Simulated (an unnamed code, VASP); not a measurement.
# Ti36H: VASP beside the unnamed code

Aim: how closely do two programs agree when they are given the same cell, functional and k mesh? The structure shown is the end of the VASP relaxation below.

Program: the unnamed code. Level of theory: plane waves, with VASP 6.6.1 beside it; single point at PBEsol. Results are calculated unless marked as measured.

In doubt: too few empty bands were carried, so the values of those runs are not to be relied on.

### 1. The starting structure

The cell holds 37 atoms: 36 Ti and 1 H. Its edges and angles: a = 8.664 Å, b = 8.664 Å, c = 9.159 Å, α = 90.0°, β = 90.0°, γ = 120.0°. It derives from Ti. Nearest the centre at fractional (0.222, 0.111, 0.125): H37 at 0.00 Å, Ti1 at 2.06 Å, Ti23 at 2.06 Å, Ti19 at 2.06 Å, Ti9 at 2.06 Å, Ti7 at 2.06 Å, Ti25 at 2.06 Å, Ti35 at 3.54 Å.

### 2. VASP: relaxation, PBEsol

This run makes the geometry at which the two programs are then compared.

Lines of VASP's logs that name or quote its potential files are left out.

Input file INCAR:

```
SYSTEM = Ti36H
PREC = Normal
ENCUT = 300
EDIFF = 1E-05
NELM = 120
ISMEAR = 1
SIGMA = 0.2
LREAL = Auto
ALGO = Fast
GGA = PS
NBANDS = 104
LASPH = .TRUE.
LORBIT = 11
LWAVE = .FALSE.
LCHARG = .TRUE.
KPAR = 4
NCORE = 2
IBRION = 2
NSW = 50
ISIF = 2
EDIFFG = -0.03
POTIM = 0.4
MAXMIX = 40
ISYM = 2
```

Input file POSCAR:

```
Ti36H
1.0
    8.6637890982      0.0000000000      0.0000000000
   -4.3318945491      7.5030614523      0.0000000000
    0.0000000000      0.0000000000      9.1594245264
Ti H
36 1
Direct
    0.0000000000      0.0000000000      0.0000000000
    0.0000000000      0.0000000000      0.5000000000
    0.0000000000      0.3333333300      0.0000000000
    0.0000000000      0.3333333300      0.5000000000
    0.0000000000      0.6666666700      0.0000000000
    0.0000000000      0.6666666700      0.5000000000
    0.3333333300      0.0000000000      0.0000000000
    0.3333333300      0.0000000000      0.5000000000
    0.3333333300      0.3333333300      0.0000000000
    0.3333333300      0.3333333300      0.5000000000
    0.3333333300      0.6666666700      0.0000000000
    0.3333333300      0.6666666700      0.5000000000
    0.6666666700      0.0000000000      0.0000000000
    0.6666666700      0.0000000000      0.5000000000
    0.6666666700      0.3333333300      0.0000000000
    0.6666666700      0.3333333300      0.5000000000
    0.6666666700      0.6666666700      0.0000000000
    0.6666666700      0.6666666700      0.5000000000
    0.1111111100      0.2222222200      0.2500000000
    0.1111111100      0.2222222200      0.7500000000
    0.1111111100      0.5555555600      0.2500000000
    0.1111111100      0.5555555600      0.7500000000
    0.1111111100      0.8888888900      0.2500000000
    0.1111111100      0.8888888900      0.7500000000
    0.4444444400      0.2222222200      0.2500000000
    0.4444444400      0.2222222200      0.7500000000
    0.4444444400      0.5555555600      0.2500000000
    0.4444444400      0.5555555600      0.7500000000
    0.4444444400      0.8888888900      0.2500000000
    0.4444444400      0.8888888900      0.7500000000
    0.7777777800      0.2222222200      0.2500000000
    0.7777777800      0.2222222200      0.7500000000
    0.7777777800      0.5555555600      0.2500000000
    0.7777777800      0.5555555600      0.7500000000
    0.7777777800      0.8888888900      0.2500000000
    0.7777777800      0.8888888900      0.7500000000
    0.2222222200      0.1111111100      0.1250000000
```

Input file KPOINTS:

```
Automatic mesh
0
Gamma
5 5 4
0 0 0
```

PAW data sets: Ti and H (PBE family, release 64).

Run with:

```sh
$ mpirun -np 8 vasp_std
```

Numbers of over 12 decimals in the logs are rounded to 6 here.

Log:

```text
[banner, memory and clock lines left out]
running    8 mpi-ranks, on    1 nodes
[...]
|                                                                             |
|               ----> ADVICE to this user running VASP <----                  |
|                                                                             |
|     You enforced a specific xc type in the INCAR file but a different       |
|     [... a line on the potential file left out ...]
|     I HOPE YOU KNOW WHAT YOU ARE DOING!                                     |
|                                                                             |

 LDA part: xc-table for (Slater+PW92), standard interpolation
 POSCAR, INCAR and KPOINTS ok, starting setup
[...]
entering main loop
       N       E                     dE             d eps       ncg     rms          rms(c)
DAV:   1     0.419241650025E+03    0.41924E+03   -0.32057E+04  3576   0.786E+02
DAV:   2    -0.248827580485E+03   -0.66807E+03   -0.63828E+03  3536   0.218E+02
DAV:   3    -0.336539527873E+03   -0.87712E+02   -0.81149E+02  5312   0.696E+01
DAV:   4    -0.342216832718E+03   -0.56773E+01   -0.55223E+01  5192   0.196E+01
[...]
RMM:  16    -0.301939693776E+03    0.47900E-04   -0.51058E-04  4705   0.444E-02    0.373E-02
RMM:  17    -0.301939687241E+03    0.65346E-05   -0.11924E-04  4443   0.266E-02    0.247E-02
RMM:  18    -0.301939684174E+03    0.30674E-05   -0.13835E-05  3259   0.114E-02
   1 F= -.30193968E+03 E0= -.30195802E+03  d E =-.301940E+03
[... from here on, the cycles between the ionic steps are left out ...]
   2 F= -.30198070E+03 E0= -.30199934E+03  d E =-.410140E-01
   3 F= -.30199886E+03 E0= -.30201717E+03  d E =-.591744E-01
   4 F= -.30199889E+03 E0= -.30201719E+03  d E =-.592079E-01
   5 F= -.30200406E+03 E0= -.30202236E+03  d E =-.517007E-02
   6 F= -.30200715E+03 E0= -.30202538E+03  d E =-.826279E-02
   7 F= -.30200831E+03 E0= -.30202661E+03  d E =-.115166E-02
 trial-energy change:   -0.001152  1 .order   -0.001131   -0.001554   -0.000708
 step:   3.0161(harm=  3.0161)  dis= 0.00414  next Energy=  -302.008582 (dE=-0.143E-02)
 reached required accuracy - stopping structural energy minimisation
```

Parts of OUTCAR (step 2):

```text
  Total        1.4746248      1.4746248      0.4652820     -0.0000000      0.0000000      0.0000000
  in kB        3.9680539      3.9680539      1.2520229     -0.0000000      0.0000000      0.0000000
  external PRESSURE =       3.0627102 kB  Pullay stress =       0.0000000 kB

 POSITION                                       TOTAL-FORCE (eV/Angst)
 -----------------------------------------------------------------------------------
      4.29170      7.47985      9.15422        -0.002651     -0.001530      0.006713
      0.00306      0.00177      4.57855         0.009460      0.005462     -0.005565
      7.21103      2.50610      9.15085         0.004826     -0.002786      0.003869
      7.21540      2.50357      4.58988         0.016915     -0.009766      0.012215
      5.77586      4.99189      9.15085         0.000000      0.005573      0.003869
      5.77586      4.99693      4.58988         0.000000      0.019531      0.012215
     -1.40377      7.47985      9.15422         0.002651     -0.001530      0.006713
      2.88487      0.00177      4.57855        -0.009460      0.005462     -0.005565
      1.44396      2.54744      9.15422         0.000000      0.003061      0.006713
      1.44396      2.49749      4.57855         0.000000     -0.010924     -0.005565
      0.00758      5.00642      9.14939        -0.004953     -0.002860      0.000972
     -0.00316      5.00022      4.57348        -0.010168     -0.005870     -0.008569
      1.44396      7.49431      9.14939         0.000000      0.005719      0.000972
      5.77586      0.00365      4.57348        -0.000000      0.011741     -0.008569
[...]
-----------------------------------------------------------------------------------
    total drift:                                0.000031      0.000021     -0.000000

  FREE ENERGIE OF THE ION-ELECTRON SYSTEM (eV)
  ---------------------------------------------------
  free  energy   TOTEN  =      -302.0083064854 eV

  energy  without entropy=     -302.0632259421  energy(sigma->0) =     -302.02661297

 reached required accuracy - stopping structural energy minimisation

[... 2 further parts left out ...]
[key lines of the parts left out:]
E-fermi :   3.2752
```

This run has no spin polarisation. Its electron count is odd, so without a moment it is a metal by construction. The data set Ti keeps the semicore shell frozen, which is cheaper and a little less accurate. The run keeps the 12 symmetry operations of its start, so it cannot find a distortion of lower symmetry.

### 3. The unnamed code: single point, PBEsol

The unnamed code runs on its default PAW (the set named soft_2) files.

The same cell, functional, mesh and smearing now go to the unnamed code, which takes its cutoff from its data sets.

Input file input.yaml:

```yaml
crystal:
  lattice:
    - [8.6637891, 0.0, 0.0]
    - [-4.33189455, 7.50306145, 0.0]
    - [0.0, 0.0, 9.15942453]
  atoms:
    - { symbol: Ti, position: [0.99381363, 0.99690681, 0.99943231] }
    - { symbol: Ti, position: [0.00047088, 0.00023544, 0.49987279] }
    - { symbol: Ti, position: [0.99932345, 0.33400988, 0.99906333] }
    - { symbol: Ti, position: [0.99965965, 0.33367368, 0.50110958] }
    - { symbol: Ti, position: [0.99932345, 0.66531357, 0.99906333] }
    - { symbol: Ti, position: [0.99965965, 0.66598597, 0.50110958] }
    - { symbol: Ti, position: [0.33642652, 0.99690681, 0.99943231] }
    - { symbol: Ti, position: [0.33309789, 0.00023544, 0.49987279] }
    - { symbol: Ti, position: [0.33642652, 0.3395197, 0.99943231] }
    - { symbol: Ti, position: [0.33309789, 0.33286245, 0.49987279] }
    - { symbol: Ti, position: [0.33449986, 0.66724993, 0.99890458] }
    - { symbol: Ti, position: [0.33284664, 0.66642332, 0.49932004] }
    - { symbol: Ti, position: [0.66608341, 0.99883347, 0.99890458] }
    - { symbol: Ti, position: [0.66691002, 0.00048669, 0.49932004] }
    - { symbol: Ti, position: [0.66801977, 0.33400988, 0.99906333] }
    - { symbol: Ti, position: [0.66734737, 0.33367368, 0.50110958] }
    - { symbol: Ti, position: [0.66608341, 0.66724993, 0.99890458] }
    - { symbol: Ti, position: [0.66691002, 0.66642332, 0.49932004] }
    - { symbol: Ti, position: [0.10801792, 0.22531541, 0.25056769] }
    - { symbol: Ti, position: [0.11134655, 0.22198678, 0.75012721] }
    - { symbol: Ti, position: [0.10994458, 0.5549723, 0.25109542] }
    - { symbol: Ti, position: [0.1115978, 0.55579891, 0.75067996] }
    - { symbol: Ti, position: [0.10801792, 0.88270252, 0.25056769] }
    - { symbol: Ti, position: [0.11134655, 0.88935977, 0.75012721] }
    - { symbol: Ti, position: [0.45063081, 0.22531541, 0.25056769] }
    - { symbol: Ti, position: [0.44397356, 0.22198678, 0.75012721] }
    - { symbol: Ti, position: [0.44512099, 0.55690866, 0.25093667] }
    - { symbol: Ti, position: [0.44478479, 0.55623626, 0.74889042] }
    - { symbol: Ti, position: [0.44512099, 0.88821234, 0.25093667] }
    - { symbol: Ti, position: [0.44478479, 0.88854854, 0.74889042] }
    - { symbol: Ti, position: [0.77836104, 0.22338875, 0.25109542] }
    - { symbol: Ti, position: [0.77753443, 0.22173553, 0.75067996] }
    - { symbol: Ti, position: [0.77836104, 0.5549723, 0.25109542] }
    - { symbol: Ti, position: [0.77753443, 0.55579891, 0.75067996] }
    - { symbol: Ti, position: [0.77642468, 0.88821234, 0.25093667] }
    - { symbol: Ti, position: [0.77709708, 0.88854854, 0.74889042] }
    - { symbol: H, position: [0.22222222, 0.11111111, 0.125] }
hamiltonian:
  xc: pbesol
  pseudopotentials: { kind: paw }
kpoints:
  mp_grid: { grid: [5, 5, 4] }
scf:
  occupations: { method: methfessel_paxton, width: 0.2 }
  n_extra_bands: 13
output:
  forces: true
  eigenvalues: true
  write_density: true
  write_potential: true
  elf: true
  volumetric_format: npy
```

Run with:

```sh
$ dft run input.yaml --threads 8 --pin off --max-ram 18432MiB --backend cpu --events-out ev --progress --plain --runs-dir out
```

Log:

```text
scf.n_extra_bands = 13 over 217 filled bands (N_el = 433.0): the run solves 230 bands
Engine: dft, aarch64-unknown-linux-gnu
Pseudopotentials: kind: paw
Pseudopotential: Ti, paw, valence charge 12, recommended cutoff 420 eV (normal), Ti.paw
Pseudopotential: H, paw, valence charge 1, recommended cutoff 420 eV (normal), H.paw
Functional definition: PBEsol
  exchange = pbesol_x
  correlation = pbesol_c
Crystal: 37 atoms, lattice volume = 595.408 Å³
Basis set: ecut = 420 eV, 11653 PW (Γ), exchange–correlation on 120×120×128 points (8 copies of the dense FFT grid, shifted against one another)
Bands: 230, of which v1, the nominal top of the filled ones, is band 217 counted from 1 (216 counted from 0)
Symmetry: 12 space group operations
Space group: P-3m1 (ITA 164), of the structure as read, at distance tolerance 8.4e-5 Å
k-points: 17 of 100
Non-local potential: Ti, projectors of the file, l = 0: 3, l = 1: 2, l = 2: 3, l = 3: 1
Non-local potential: H, projectors of the file, l = 0: 2, l = 1: 1
PAW form: soft (Blöchl's): semilocal exchange-correlation on the pseudo side does not see the compensation charge
PAW frozen core: Ti, regenerated for the run's functional, and the local potential with it (the file was generated under x = pbe(κ = 0.804, μ = 0.219515), c = pbe(β = 0.066725))
PAW one-centre angular grid: Ti, 590 points (default); XC on 64 Gauss nodes
PAW one-centre angular grid: H, 110 points (default); XC on 64 Gauss nodes
Initial density: superposition of atomic densities (neutral atoms: chi_scale 0, normalization atom), corrected by the library's trained network
Initial wavefunctions: pseudopotential atomic-orbital guess
Functional: x = pbesol(κ = 0.804, μ = 0.123457), c = pbesol(β = 0.046)
SCF iter   1: F=—  HF=-89076.517769 eV  |F-HF|=—  |Δ(HF+E_count)|=         —  Δρ=8.84e-3  dr2=4.38e-1  ethr=1.77e-3  ⟨swp⟩=6.2  Hψ=16887  notcnv=0
preconditioner: auto → Kerker (q_TF=auto, 2.587 Å⁻¹)  [metal: Δε(μ)=0.013 eV  Ē_g=2.111 eV  σ=0.200 eV  W_gap=0.05  n_scr=162 (ndim 8)  ℏωp=18.3 eV  f_vac=0.000  D(μ)=38.14/eV (n_scr^D=392)]
SCF iter   2: F=—  HF=-89076.421102 eV  |F-HF|=—  |Δ(HF+E_count)|=   9.67e-2  S|Δr|=    0.00e0  Δρ=3.44e-3  dr2=5.54e-2  ethr=1.01e-4  ⟨swp⟩=2.4  Hψ=6008  notcnv=0
SCF iter   3: F=—  HF=-89076.407585 eV  |F-HF|=—  |Δ(HF+E_count)|=   1.35e-2  S|Δr|=    0.00e0  Δρ=1.12e-3  dr2=9.89e-3  ethr=1.28e-5  ⟨swp⟩=2.5  Hψ=5275  notcnv=0
SCF iter   4: F=—  HF=-89076.406786 eV  |F-HF|=—  |Δ(HF+E_count)|=   7.98e-4  S|Δr|=    0.00e0  Δρ=4.17e-4  dr2=1.24e-3  ethr=2.28e-6  ⟨swp⟩=3.5  Hψ=5590  notcnv=0
SCF iter   5: F=—  HF=-89076.406734 eV  |F-HF|=—  |Δ(HF+E_count)|=   5.22e-5  S|Δr|=    0.00e0  Δρ=1.31e-4  dr2=1.52e-4  ethr=2.87e-7  ⟨swp⟩=3.5  Hψ=5732  notcnv=0
SCF iter   6: F=—  HF=-89076.406707 eV  |F-HF|=—  |Δ(HF+E_count)|=   2.70e-5  S|Δr|=    0.00e0  Δρ=6.76e-5  dr2=5.47e-5  ethr=3.51e-8  ⟨swp⟩=5.9  Hψ=6730  notcnv=1
SCF iter   7: F=—  HF=-89076.406908 eV  |F-HF|=—  |Δ(HF+E_count)|=   2.01e-4  S|Δr|=    0.00e0  Δρ=1.65e-5  dr2=2.82e-6  ethr=1.26e-8  ⟨swp⟩=3.1  Hψ=5852  notcnv=0
SCF iter   8: F=—  HF=-89076.406908 eV  |F-HF|=—  |Δ(HF+E_count)|=   1.22e-7  S|Δr|=    0.00e0  Δρ=6.90e-6  dr2=4.29e-7  ethr=6.51e-10  ⟨swp⟩=6.0  Hψ=6952  notcnv=0
SCF iter   9: F=—  HF=-89076.406907 eV  |F-HF|=—  |Δ(HF+E_count)|=   1.06e-6  S|Δr|=    0.00e0  Δρ=3.89e-6  dr2=2.26e-7  ethr=2.31e-11  ⟨swp⟩=17.0  Hψ=33848  notcnv=0
SCF iter  10: F=-89076.406907 eV  HF=-89076.406907 eV  |F-HF|=2.57e-8  |Δ(HF+E_count)|=   2.14e-8  S|Δr|=    0.00e0  Δρ=1.97e-6  dr2=3.81e-8  ethr=2.31e-11  ⟨swp⟩=8.4  Hψ=23601  notcnv=0
WARN: the bands leave out some 3.510e-2 electrons a cell, over the threshold 1e-3 (by scf.eigensolver.empty_state_threshold): the first level above them, at 14.4106 eV, would hold -4.438e-2 of 2 at k-index 15, k = (0.2000, 0.4000, 0.2500) — raise scf.n_extra_bands (try 260 bands in all)
SCF 1 converged in 10 iterations: F = -89076.406907 eV  dr2 = 3.81e-8
  greatest PAW one-centre occupation: 0.999 electrons in one spin orbital (limit 2), on the Ti atom at site 25 (counted from 0), in its partial waves of l = 0
SCF converged after 10 iterations
Stability not checked: this state was not tested for a lower state beside it, because cold or Methfessel-Paxton smearing, or corrected tetrahedra, fill the levels in a way that the test cannot read (fill_not_monotonic; see scf.lower_state_search)
Free energy (F): -89076.406907 eV
Harris-Foulkes:  -89076.406907 eV  (|F-HF|=2.57e-8)
Internal energy: -89076.448910 eV  (E = F + TS)
E sigma→0 (E₀):  -89076.417407 eV
Entropy (-TS):   0.042003 eV (1.135 meV/atom)
Fermi energy:    14.086812 eV
--- Per-component energies (eV) ---
  E_band       = -5300.576093
  E_kinetic    = 9858.662856
  E_local      = -28262.256322  (includes V_loc(G=0)·N_el)
  E_nonlocal   = 340.218304
  E_hartree    = 11656.890771
  E_xc         = -3504.280779
  E_vxc        = -4404.676563  (∫ρ·V_xc dr)
  E_paw        = -36814.666931  (= ΣΔE_a)
  E_vpaw       = -6146.306676  (= ΣTr[D̂ρ^β])
  E_aug_tail   = 0.002634  (compensation charges beyond the density's cutoff)
  E_ewald      = -42356.037277
  E_core_change = 5.017835  (= ΣΔE_core)
  E_smearing   = 0.042003  (= −TS)
  E_closure    = -0.000000  (closes the sum)
  Σ components = -89076.406907   (vs F -89076.406907, Δ=0.00e0)
--- Forces (eV/Å), atoms counted from 1 ---
  atom   1  Ti     0.03943914     0.02277020     0.03363504
  atom   2  Ti     0.00668196     0.00385783    -0.00682428
  atom   3  Ti     0.00802945    -0.00463581     0.00464431
  atom   4  Ti     0.01654399    -0.00955168     0.01648433
  atom   5  Ti     0.00000000     0.00927161     0.00464431
  atom   6  Ti     0.00000000     0.01910336     0.01648433
  atom   7  Ti    -0.03943914     0.02277020     0.03363504
  atom   8  Ti    -0.00668196     0.00385783    -0.00682428
  atom   9  Ti     0.00000000    -0.04554039     0.03363504
  atom  10  Ti     0.00000000    -0.00771566    -0.00682428
  atom  11  Ti    -0.00724445    -0.00418258     0.00542379
  atom  12  Ti    -0.00821879    -0.00474512    -0.00552626
  atom  13  Ti     0.00000000     0.00836517     0.00542379
  atom  14  Ti     0.00000000     0.00949025    -0.00552626
  atom  15  Ti    -0.00802945    -0.00463581     0.00464431
  atom  16  Ti    -0.01654399    -0.00955168     0.01648433
  atom  17  Ti     0.00724445    -0.00418258     0.00542379
  atom  18  Ti     0.00821879    -0.00474512    -0.00552626
  atom  19  Ti     0.03943914    -0.02277020    -0.03363504
  atom  20  Ti     0.00668196    -0.00385783     0.00682428
  atom  21  Ti     0.00724445     0.00418258    -0.00542379
  atom  22  Ti     0.00821879     0.00474512     0.00552626
  atom  23  Ti    -0.00000000     0.04554039    -0.03363504
  atom  24  Ti    -0.00000000     0.00771566     0.00682428
[...]
atom  30  Ti    -0.01654399     0.00955168    -0.01648433
  atom  31  Ti     0.00000000    -0.00836517    -0.00542379
  atom  32  Ti     0.00000000    -0.00949025     0.00552626
  atom  33  Ti    -0.00724445     0.00418258    -0.00542379
  atom  34  Ti    -0.00821879     0.00474512     0.00552626
  atom  35  Ti     0.00802945     0.00463581    -0.00464431
  atom  36  Ti     0.01654399     0.00955168    -0.01648433
  atom  37  H      0.00000000    -0.00000000     0.00000000
  max |Σ_I F_I| component: 2.78e-17 eV/Å
--- Band table (eV; the first three rows and the last of 17) ---
  k-point 0: bands = [... 213 lower, 13.8707, 13.8791, 13.8791, 14.0978, 14.1758, 14.2569, 14.2569, 14.3073, ... 9 higher]
  k-point 1: bands = [... 213 lower, 13.9267, 13.9510, 13.9510, 14.0291, 14.2054, 14.2054, 14.2483, 14.2483, ... 9 higher]
  k-point 2: bands = [... 213 lower, 14.0379, 14.0994, 14.0994, 14.0998, 14.0998, 14.1091, 14.1091, 14.1638, ... 9 higher]
  k-point 16: bands = [... 213 lower, 14.0476, 14.0719, 14.0747, 14.2233, 14.2349, 14.2604, 14.2787, 14.2980, ... 9 higher]
```

The job ended after 98 s (8 threads of Arm Neoverse N1, shared host; peak memory 6.7 GiB; 12 min of CPU time).

The column dr2 measures how far the density is from self-consistency, as an energy; F and HF (Harris–Foulkes) agree once it is small.

### 4. Side by side

Known differences besides the PAW data sets themselves: the data sets hold 433 valence electrons in the unnamed code (default PAW (the set named soft_2) files) and 145 in VASP; the cutoff is 420 eV in the unnamed code and 300 eV in VASP (PREC = Normal, projectors in real space); the unnamed code makes its cores anew for this functional, VASP keeps those of its PBE data sets. Total energies have different zeros and are not compared.

At this near-relaxed geometry the largest component of a force difference is 49 meV/Å.

### 5. What moves the difference

The difference is large enough to ask for its cause, so further runs change the set-up of one program at a time, as the table lists.

```csv
run,r.m.s. force difference (meV/Å)
as above,13
"cores kept as stored, as VASP does, whose cores stay as stored",13
The unnamed code's larger PAW set (cutoff 1000 eV),13
```

Wall times of the further runs, in the table's order: the unnamed code 99 s and the unnamed code 6.9 min, on 8 threads of Arm Neoverse N1, shared host.

### 6. Outcome

* r.m.s. force difference (single point, PBEsol): 13 meV/Å

What this shows: The r.m.s. force difference is 13 meV/Å (single point, PBEsol), beyond the 12 meV/Å picked in this series as the mark of a large difference. For single point, PBEsol: no further run halves the r.m.s. force difference; only the unnamed code's side was varied. 1 further run on this material is not shown. How closely two codes agree says nothing of how well the functional describes the real material.

[Lines on the potential files, build, host, timing and source positions are cut from VASP's logs without a mark.]

[Logs are printed without paths, hosts, clocks, repeated set-up lines and the standing remarks that a program may print on its own settings, such as how far it seeks lower states.]

[Hosts, paths, dates, database ids (printed as entryN), source tags and the programs' standing remarks are cut or masked in the printed files.]
